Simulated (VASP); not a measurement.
Input:

```yaml
crystal:
  lattice:
    - [0.00000, 2.82817, 2.82817]
    - [2.82817, 0.00000, 2.82817]
    - [2.82817, 2.82817, 0.00000]
  atoms:
    - { symbol: La, position: [0.00000, 0.00000, 0.00000] }
    - { symbol: H, position: [0.75000, 0.75000, 0.75000] }
    - { symbol: H, position: [0.25000, 0.25000, 0.25000] }
```

Computed with PBE GGA, VASP's PBE PAW potentials (set 64) (plane waves; VASP). Numerical set-up: 400 eV cut-off, KSPACING 0.35 per Å, first-order Methfessel-Paxton smearing of 0.10 eV, potentials La H.

Gaps are read on the run's mesh, which can miss a band edge.

Question: Estimate the energy per atom (σ→0), band gap (on the k-mesh) with the smallest direct gap where there is one.

Answer: 
```
Property                                                    Result
------------------------  ----------------------------------------
band gap (on the k-mesh)  none (metal, semimetal or under 0.01 eV)
energy per atom (σ→0)                               -4.520 eV/atom
```

Total energies compare only between runs with the same potentials, cut-off and functional.

The structure comes from a computed database's LaH2 entry (Fm-3m); how it stands against other phases isn't given here. The cell was not relaxed at this level. The run is one of a series of settings (KGAMMA = .TRUE., KSPACING = 0.35, KPOINTS file removed against the base run), some of them coarse on purpose. The electron count is odd and the run is not spin-polarised, which forces a metal.
